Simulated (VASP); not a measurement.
All values below come from PBEsol GGA, VASP's PBE PAW potentials (set 64) (plane waves; VASP).

VASP input:

**POSCAR**
```
Gd2SO2
1
    3.8789330000     0.0000000000     0.0000000000
   -1.9394670000     3.3592550000     0.0000000000
    0.0000000000     0.0000000000     6.7102980000
Gd O S
2 2 1
Direct
  0.3333330000   0.6666670000   0.2783000000
  0.6666670000   0.3333330000   0.7217000000
  0.3333330000   0.6666670000   0.6420000000
  0.6666670000   0.3333330000   0.3580000000
  0.0000000000   0.0000000000   0.0000000000
```

**INCAR**
```
ALGO=Normal
EDIFF=1E-6
ENCUT=400
GGA=PS
ISIF=2
ISMEAR=0
ISPIN=2
LASPH=.TRUE.
LCHARG=.FALSE.
LMAXMIX=6
LORBIT=11
LREAL=.FALSE.
LWAVE=.FALSE.
MAGMOM=2*7.0 3*0.0
NELM=100
PREC=Accurate
SIGMA=0.2
SYSTEM=Gd2SO2
```

**KPOINTS**
```
Automatic mesh
0
Gamma
7 7 4
0 0 0
```

POTCAR, in this order: Gd O S (PBE.64 set). Program: vasp_std.

The run wrote:

### OUTCAR
```
 ion  position               nearest neighbor table
   1  0.333  0.667  0.278-   4 2.30   4 2.30   4 2.30   3 2.44   5 2.92   5 2.92   5 2.92
   2  0.667  0.333  0.722-   3 2.30   3 2.30   3 2.30   4 2.44   5 2.92   5 2.92   5 2.92
   3  0.333  0.667  0.642-   2 2.30   2 2.30   2 2.30   1 2.44
   4  0.667  0.333  0.358-   1 2.30   1 2.30   1 2.30   2 2.44
   5  0.000  0.000  0.000-   1 2.92   2 2.92   2 2.92   1 2.92   2 2.92   1 2.92
  LATTYP: Found a hexagonal cell.
 ALAT       =     3.8789330000
 C/A-ratio  =     1.7299339793
 Subroutine PRICEL returns:
 Original cell was already a primitive cell.
 Subroutine GETGRP returns: Found 12 space group operations
The static configuration has the point symmetry D_3d.
The dynamic configuration has the point symmetry D_3d.
The overall configuration has the point symmetry D_3d.
 Subroutine INISYM returns: Found 12 space group operations
 Subroutine IBZKPT returns following result:
 Found     28 irreducible k-points:

 Following reciprocal coordinates:
            Coordinates               Weight
  0.000000  0.000000  0.000000      1.000000
  0.142857  0.000000  0.000000      6.000000
  0.285714  0.000000  0.000000      6.000000
  0.428571 -0.000000  0.000000      6.000000
  0.142857  0.142857  0.000000      6.000000
  0.285714  0.142857  0.000000     12.000000
  0.428571  0.142857  0.000000      6.000000
  0.285714  0.285714  0.000000      6.000000
  0.000000  0.000000  0.250000      2.000000
  0.142857  0.000000  0.250000      6.000000
  0.000000  0.142857  0.250000      6.000000
  0.285714  0.000000  0.250000      6.000000
  0.000000  0.285714  0.250000      6.000000
  0.428571 -0.000000  0.250000      6.000000
  0.000000  0.428571  0.250000      6.000000
  0.142857  0.142857  0.250000     12.000000
  0.285714  0.142857  0.250000     12.000000
 -0.142857  0.428571  0.250000     12.000000
  0.428571  0.142857  0.250000     12.000000
  0.285714  0.285714  0.250000     12.000000
  0.000000  0.000000  0.500000      1.000000
  0.142857  0.000000  0.500000      6.000000
  0.285714  0.000000  0.500000      6.000000
  0.428571 -0.000000  0.500000      6.000000
  0.142857  0.142857  0.500000      6.000000
  0.285714  0.142857  0.500000     12.000000
  0.428571  0.142857  0.500000      6.000000
  0.285714  0.285714  0.500000      6.000000
   k-points           NKPTS =     28   k-points in BZ     NKDIM =     28   number of bands    NBANDS=     39
   number of dos      NEDOS =    301   number of ions     NIONS =      5
   total plane-waves  NPLWV =  37632
   dimension x,y,z NGX =    28 NGY =   28 NGZ =   48
   dimension x,y,z NGXF=    56 NGYF=   56 NGZF=   96
   ions per type =               2   2   1
   PREC   = accura    normal or accurate (medium, high low for compatibility)
   ISTART =      0    job   : 0-new  1-cont  2-samecut
   ICHARG =      2    charge: 1-file 2-atom 10-const
   ISPIN  =      2    spin polarized calculation?
   LNONCOLLINEAR =      F non collinear calculations
   LSORBIT =      F    spin-orbit coupling
   INIWAV =      1    electr: 0-lowe 1-rand  2-diag
   ENCUT  =  400.0 eV  29.40 Ry    5.42 a.u.   6.33  6.33 10.94*2*pi/ulx,y,z
   NELM   =    100;   NELMIN=  2; NELMDL= -5     # of ELM steps
   EDIFF  = 0.1E-05   stopping-criterion for ELM
   LREAL  =      F    real-space projection
   NLSPLINE    = F    spline interpolate recip. space projectors
   LMAXMIX     =    6 max onsite mixed and CHGCAR
   VOSKOWN=      0    Vosko Wilk Nusair interpolation
   EDIFFG = 0.1E-04   stopping-criterion for IOM
   NSW    =      0    number of steps for IOM
   NBLOCK =      1;   KBLOCK =      1    inner block; outer block
   IBRION =     -1    ionic relax: 0-MD 1-quasi-New 2-CG
   NFREE  =      0    steps in history (QN), initial steepest desc. (CG)
   ISIF   =      2    stress and relaxation
...
```

File OSZICAR:
```
       N       E                     dE             d eps       ncg     rms          rms(c)
DAV:   1     0.407503410425E+03    0.40750E+03   -0.17037E+04  6595   0.513E+03
DAV:   2     0.504193965904E+02   -0.35708E+03   -0.30421E+03  6582   0.549E+02
DAV:   3    -0.421751486519E+02   -0.92595E+02   -0.89703E+02  6853   0.224E+02
DAV:   4    -0.534725044321E+02   -0.11297E+02   -0.11240E+02  8243   0.663E+01
DAV:   5    -0.550956406228E+02   -0.16231E+01   -0.16209E+01  8656   0.262E+01    0.579E+01
DAV:   6    -0.568968702391E+02   -0.18012E+01   -0.53944E+01  6845   0.155E+02    0.188E+02
DAV:   7    -0.576764485027E+02   -0.77958E+00   -0.14590E+01  7274   0.202E+01    0.144E+02
DAV:   8    -0.571649518889E+02    0.51150E+00   -0.67786E-01  8624   0.859E+00    0.124E+02
DAV:   9    -0.551641037860E+02    0.20008E+01   -0.64583E-01  6952   0.197E+01    0.862E+01
DAV:  10    -0.551796092174E+02   -0.15505E-01   -0.11059E+00  7208   0.945E+00    0.619E+01
DAV:  11    -0.549056740414E+02    0.27394E+00   -0.55359E-01  7065   0.312E+01    0.415E+01
DAV:  12    -0.548857799572E+02    0.19894E-01   -0.40964E-01  8272   0.164E+01    0.354E+01
DAV:  13    -0.548949108911E+02   -0.91309E-02   -0.17568E-01  6920   0.186E+01    0.319E+01
DAV:  14    -0.549188228205E+02   -0.23912E-01   -0.20260E-01  8280   0.126E+01    0.257E+01
DAV:  15    -0.548705540070E+02    0.48269E-01   -0.26821E-01  7368   0.172E+01    0.210E+01
DAV:  16    -0.548629300160E+02    0.76240E-02   -0.44496E-02  7576   0.625E+00    0.232E+01
DAV:  17    -0.548694889543E+02   -0.65589E-02   -0.49720E-02  8017   0.803E-01    0.213E+01
DAV:  18    -0.548600960148E+02    0.93929E-02   -0.75954E-03  7088   0.378E+00    0.213E+01
DAV:  19    -0.548544006580E+02    0.56954E-02   -0.10817E-02  8240   0.163E+00    0.198E+01
DAV:  20    -0.548529509064E+02    0.14498E-02   -0.70233E-03  6792   0.327E+00    0.162E+01
DAV:  21    -0.548507460407E+02    0.22049E-02   -0.27153E-03  7840   0.432E-01    0.145E+01
DAV:  22    -0.548491912574E+02    0.15548E-02   -0.91537E-04  8016   0.381E-01    0.131E+01
DAV:  23    -0.548453963807E+02    0.37949E-02   -0.41949E-03  8160   0.126E+00    0.100E+01
DAV:  24    -0.548438778236E+02    0.15186E-02   -0.62203E-03  7016   0.453E-01    0.734E+00
DAV:  25    -0.548429974822E+02    0.88034E-03   -0.16017E-03  8288   0.350E-01    0.449E+00
DAV:  26    -0.548426262335E+02    0.37125E-03   -0.56632E-04  6504   0.951E-01    0.263E+00
DAV:  27    -0.548424469603E+02    0.17927E-03   -0.50051E-04  7544   0.318E-01    0.200E+00
DAV:  28    -0.548423292293E+02    0.11773E-03   -0.43339E-04  7544   0.191E-01    0.124E+00
DAV:  29    -0.548423097080E+02    0.19521E-04   -0.15881E-04  7640   0.123E-01    0.791E-01
DAV:  30    -0.548422883061E+02    0.21402E-04   -0.64436E-05  6400   0.292E-01    0.256E-01
DAV:  31    -0.548422813953E+02    0.69108E-05   -0.53826E-05  7280   0.116E-01    0.122E-01
DAV:  32    -0.548422824032E+02   -0.10078E-05   -0.37038E-05  7720   0.332E-02    0.111E-01
DAV:  33    -0.548422830770E+02   -0.67387E-06   -0.59787E-06  4536   0.194E-02
   1 F= -.54842283E+02 E0= -.54842283E+02  d E =-.754199E-10  mag=    13.9998
```

OUTCAR:
```
------------------------ aborting loop because EDIFF is reached ----------------------------------------
  FORCE on cell =-STRESS in cart. coord.  units (eV):
  Direction    XX          YY          ZZ          XY          YZ          ZX
  --------------------------------------------------------------------------------------
  Total       -4.6698283     -4.6698296     -4.9189540      0.0000007      0.0000000     -0.0000000
  in kB      -85.5686016    -85.5686262    -90.1335111      0.0000127      0.0000000     -0.0000000
  external PRESSURE =     -87.0902463 kB  Pullay stress =       0.0000000 kB
  volume of cell :       87.44
      direct lattice vectors                 reciprocal lattice vectors
     3.878933000  0.000000000  0.000000000     0.257802855  0.148842564  0.000000000
    -1.939467000  3.359255000  0.000000000     0.000000000  0.297685052  0.000000000
     0.000000000  0.000000000  6.710298000     0.000000000  0.000000000  0.149024678
 POSITION                                       TOTAL-FORCE (eV/Angst)
 -----------------------------------------------------------------------------------
     -0.00000      2.23950      1.86748         0.000000     -0.000000      0.198115
      1.93947      1.11975      4.84282        -0.000000      0.000000     -0.198115
     -0.00000      2.23950      4.30801        -0.000000      0.000000     -0.728543
      1.93947      1.11975      2.40229         0.000000     -0.000000      0.728543
      0.00000      0.00000      0.00000         0.000000      0.000000      0.000000
 -----------------------------------------------------------------------------------
    total drift:                                0.000000      0.000000      0.000000
  FREE ENERGIE OF THE ION-ELECTRON SYSTEM (eV)
  ---------------------------------------------------
  free  energy   TOTEN  =       -54.8422830770 eV

  energy  without entropy=      -54.8422830770  energy(sigma->0) =      -54.84228308

 total charge

# of ion       s       p       d       f       tot
--------------------------------------------------
    1        2.023   5.623   0.460   7.030  15.135
    2        2.023   5.623   0.460   7.030  15.135
    3        1.581   3.452   0.000   0.000   5.033
    4        1.581   3.452   0.000   0.000   5.033
    5        1.311   2.449   0.000   0.000   3.760
--------------------------------------------------
tot          8.519  20.598   0.920  14.059  44.096

 magnetization (x)

# of ion       s       p       d       f       tot
--------------------------------------------------
    1       -0.005  -0.075   0.043   6.819   6.783
    2       -0.005  -0.075   0.043   6.819   6.783
    3       -0.002   0.001   0.000   0.000  -0.001
    4       -0.002   0.001   0.000   0.000  -0.001
    5       -0.001   0.001   0.000   0.000   0.000
--------------------------------------------------
tot         -0.014  -0.146   0.086  13.639  13.564
```
(Selected blocks of OUTCAR.)

At this cut-off the stress carries a Pulay error, which pulls relaxed volumes low. The moments were started parallel, and other spin orders were not tried in this run.

The structure is based on a measured Gd2SO2 entry of the Crystallography Open Database, whose conditions weren't checked. Its cell was scaled, so the pressure is not that of the measured cell. The cell was not relaxed at this level.
